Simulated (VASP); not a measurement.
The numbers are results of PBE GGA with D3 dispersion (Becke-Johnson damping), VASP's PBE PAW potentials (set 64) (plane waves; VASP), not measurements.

A VASP calculation is set up with these files.

**KPOINTS**
```
Automatic mesh
0
Gamma
12 12 1
0 0 0
```

**POSCAR**
```
Bi2Se3, 2 layers
1
    4.1400000000     0.0000000000     0.0000000000
   -2.0700000000     3.5853450000     0.0000000000
    0.0000000000     0.0000000000    32.4966400000
Bi Se
4 6
Direct
  0.3333330000   0.6666670000   0.2934770000
  0.0000000000   0.0000000000   0.5872510000
  0.0000000000   0.0000000000   0.4127490000
  0.6666670000   0.3333330000   0.7065230000
  0.0000000000   0.0000000000   0.2461790000
  0.6666670000   0.3333330000   0.3531130000
  0.3333330000   0.6666670000   0.4600470000
  0.6666670000   0.3333330000   0.5399530000
  0.3333330000   0.6666670000   0.6468870000
  0.0000000000   0.0000000000   0.7538210000
```

### INCAR
```
SYSTEM = Bi2Se3, 2 layers
PREC = Normal
ENCUT = 400
EDIFF = 1E-5
NELM = 100
ALGO = Normal
LREAL = .FALSE.
LASPH = .TRUE.
ISMEAR = 0
SIGMA = 0.05
GGA = PE
IVDW = 12
LMAXMIX = 4
LWAVE = .TRUE.
LCHARG = .FALSE.
NELMIN = 4
SYMPREC = 1E-4
IBRION = 2
ISIF = 4
NSW = 60
EDIFFG = -0.03
```

POTCAR, in this order: Bi_d Se (PBE.64 set). Program: vasp_std.

The run wrote:

File OSZICAR:
```
       N       E                     dE             d eps       ncg     rms          rms(c)
DAV:   1     0.867621530889E+03    0.86762E+03   -0.39029E+04  2606   0.127E+03
DAV:   2     0.598303888365E+02   -0.80779E+03   -0.78766E+03  2482   0.348E+02
DAV:   3    -0.374002874092E+02   -0.97231E+02   -0.95604E+02  2665   0.147E+02
DAV:   4    -0.417398515776E+02   -0.43396E+01   -0.42974E+01  2512   0.326E+01
DAV:   5    -0.419647931836E+02   -0.22494E+00   -0.22463E+00  3019   0.680E+00    0.724E+00
DAV:   6    -0.403001174800E+02    0.16647E+01   -0.37004E+00  2671   0.845E+00    0.448E+00
DAV:   7    -0.403200070275E+02   -0.19890E-01   -0.99518E-01  2756   0.342E+00    0.215E+00
DAV:   8    -0.403433069049E+02   -0.23300E-01   -0.15877E-01  2867   0.218E+00    0.701E-01
DAV:   9    -0.403377674914E+02    0.55394E-02   -0.38033E-02  2780   0.144E+00    0.324E-01
DAV:  10    -0.403362421117E+02    0.15254E-02   -0.88089E-03  2859   0.720E-01    0.166E-01
DAV:  11    -0.403367071089E+02   -0.46500E-03   -0.56772E-03  2508   0.382E-01    0.766E-02
DAV:  12    -0.403368478919E+02   -0.14078E-03   -0.11948E-03  2835   0.145E-01    0.547E-02
DAV:  13    -0.403369189258E+02   -0.71034E-04   -0.94045E-05  2252   0.111E-01    0.271E-02
DAV:  14    -0.403370163425E+02   -0.97417E-04   -0.87760E-05  2108   0.540E-02    0.980E-03
DAV:  15    -0.403370423345E+02   -0.25992E-04   -0.15700E-05  1452   0.255E-02    0.781E-03
DAV:  16    -0.403370641899E+02   -0.21855E-04   -0.35662E-06  1236   0.128E-02    0.486E-03
DAV:  17    -0.403370940785E+02   -0.29889E-04   -0.23212E-06  1348   0.110E-02    0.190E-03
DAV:  18    -0.403371218852E+02   -0.27807E-04   -0.24876E-06  1323   0.851E-03    0.185E-03
DAV:  19    -0.403371448408E+02   -0.22956E-04   -0.16074E-06  1364   0.589E-03    0.114E-03
DAV:  20    -0.403371555829E+02   -0.10742E-04   -0.80435E-07  1178   0.400E-03    0.766E-04
DAV:  21    -0.403371602882E+02   -0.47053E-05   -0.41829E-07  1164   0.262E-03
   1 F= -.43928069E+02 E0= -.43928069E+02  d E =-.439281E+02
       N       E                     dE             d eps       ncg     rms          rms(c)
DAV:   1    -0.403375550760E+02   -0.39949E-03   -0.53276E+00  2347   0.841E+00    0.397E-01
DAV:   2    -0.403541704521E+02   -0.16615E-01   -0.20259E-01  3063   0.254E+00    0.197E-01
DAV:   3    -0.403539903598E+02    0.18009E-03   -0.38684E-03  2667   0.322E-01    0.118E-01
DAV:   4    -0.403537711739E+02    0.21919E-03   -0.36040E-04  2874   0.134E-01    0.648E-02
DAV:   5    -0.403536792915E+02    0.91882E-04   -0.27569E-04  2674   0.124E-01    0.264E-02
DAV:   6    -0.403536820280E+02   -0.27365E-05   -0.90199E-05  2498   0.876E-02
   2 F= -.43945743E+02 E0= -.43945743E+02  d E =-.176738E-01
       N       E                     dE             d eps       ncg     rms          rms(c)
DAV:   1    -0.403524454807E+02    0.12338E-02   -0.82062E-01  2338   0.328E+00    0.163E-01
DAV:   2    -0.403548263264E+02   -0.23808E-02   -0.29532E-02  3062   0.986E-01    0.794E-02
DAV:   3    -0.403548077988E+02    0.18528E-04   -0.65518E-04  2691   0.130E-01    0.441E-02
DAV:   4    -0.403547787206E+02    0.29078E-04   -0.53009E-05  2249   0.502E-02    0.240E-02
DAV:   5    -0.403547678409E+02    0.10880E-04   -0.41026E-05  2235   0.537E-02    0.102E-02
DAV:   6    -0.403547699802E+02   -0.21393E-05   -0.16007E-05  1594   0.381E-02
   3 F= -.43947274E+02 E0= -.43947274E+02  d E =-.192054E-01
       N       E                     dE             d eps       ncg     rms          rms(c)
DAV:   1    -0.403547843141E+02   -0.16473E-04   -0.40686E-03  2347   0.233E-01    0.108E-02
DAV:   2    -0.403547992676E+02   -0.14953E-04   -0.14481E-04  2932   0.717E-02    0.595E-03
DAV:   3    -0.403548011291E+02   -0.18615E-05   -0.21791E-06  1152   0.116E-02    0.423E-03
DAV:   4    -0.403548050032E+02   -0.38741E-05   -0.10453E-06  1155   0.722E-03
   4 F= -.43947278E+02 E0= -.43947278E+02  d E =-.192091E-01
       N       E                     dE             d eps       ncg     rms          rms(c)
DAV:   1    -0.403550426697E+02   -0.24154E-03   -0.39692E-02  2321   0.773E-01    0.754E-02
DAV:   2    -0.403550658601E+02   -0.23190E-04   -0.21989E-03  3208   0.311E-01    0.460E-02
DAV:   3    -0.403550153418E+02    0.50518E-04   -0.12452E-04  2572   0.868E-02    0.212E-02
DAV:   4    -0.403550045724E+02    0.10769E-04   -0.45297E-05  2215   0.554E-02    0.726E-03
DAV:   5    -0.403550041399E+02    0.43244E-06   -0.15624E-05  1603   0.432E-02
   5 F= -.43947517E+02 E0= -.43947517E+02  d E =-.238616E-03
```

File OUTCAR:
```
------------------------ aborting loop because EDIFF is reached ----------------------------------------
 Edisp (eV)   -3.59251
  FORCE on cell =-STRESS in cart. coord.  units (eV):
  Direction    XX          YY          ZZ          XY          YZ          ZX
  --------------------------------------------------------------------------------------
  Total      -0.08351    -0.08351     0.04366     0.00000     0.00000     0.00000
  in kB      -0.27739    -0.27739     0.14501     0.00000     0.00000     0.00000
  external pressure =       -0.14 kB  Pullay stress =        0.00 kB
  volume of cell :      482.36
      direct lattice vectors                 reciprocal lattice vectors
     4.134521465  0.000000000  0.000000000     0.241865959  0.139641383 -0.000000000
    -2.067260732  3.580600448 -0.000000000    -0.000000000  0.279282767 -0.000000000
     0.000000000  0.000000000 32.582817792    -0.000000000  0.000000000  0.030691023
 POSITION                                       TOTAL-FORCE (eV/Angst)
 -----------------------------------------------------------------------------------
     -0.00000      2.38707      9.57836        -0.000000     -0.000000     -0.007534
     -0.00000      0.00000     19.15203         0.000000     -0.000000     -0.014155
      2.06726      3.58060     13.43078         0.000000      0.000000      0.014155
      2.06726      1.19353     23.00446         0.000000      0.000000      0.007534
      4.13452      0.00000      8.00489         0.000000     -0.000000     -0.013463
      2.06726      1.19353     11.50691        -0.000000      0.000000      0.004637
     -0.00000      2.38707     15.00898        -0.000000      0.000000      0.025930
      2.06726      1.19353     17.57384        -0.000000     -0.000000     -0.025930
     -0.00000      2.38707     21.07591         0.000000     -0.000000     -0.004637
      0.00000      0.00000     24.57793         0.000000      0.000000      0.013463
 -----------------------------------------------------------------------------------
    total drift:                                0.000000      0.000000      0.000000
  FREE ENERGIE OF THE ION-ELECTRON SYSTEM (eV)
  ---------------------------------------------------
  free  energy   TOTEN  =       -43.9475166334 eV

  energy  without entropy=      -43.9475166334  energy(sigma->0) =      -43.94751663

 reached required accuracy - stopping structural energy minimisation
```
(Selected blocks of OUTCAR.)

File CONTCAR:
```
Bi2Se3, 2 layers
   1.00000000000000
     4.1345214646908044    0.0000000000000000    0.0000000000000000
    -2.0672607323454022    3.5806004483583158   -0.0000000000000000
     0.0000000000000000    0.0000000000000000   32.5828177915694539
  Bi              Se
     4     6
Direct
     0.3333330000000032    0.6666669999999968    0.2939696712336273
     0.0000000000000000    0.0000000000000000    0.5877955322480470
     1.0000000000000000    1.0000000000000000    0.4122044677519531
     0.6666669999999968    0.3333330000000032    0.7060303287663726
     1.0000000000000000    0.0000000000000000    0.2456782694429368
     0.6666669999999968    0.3333330000000032    0.3531589034357215
     0.3333330000000032    0.6666669999999968    0.4606408181740819
     0.6666669999999968    0.3333330000000032    0.5393591818259180
     0.3333330000000032    0.6666669999999968    0.6468410965642785
     0.0000000000000000    0.0000000000000000    0.7543217305570632
```

The cell is a sheet with vacuum, built from Bi2Se3 (tetradymite).
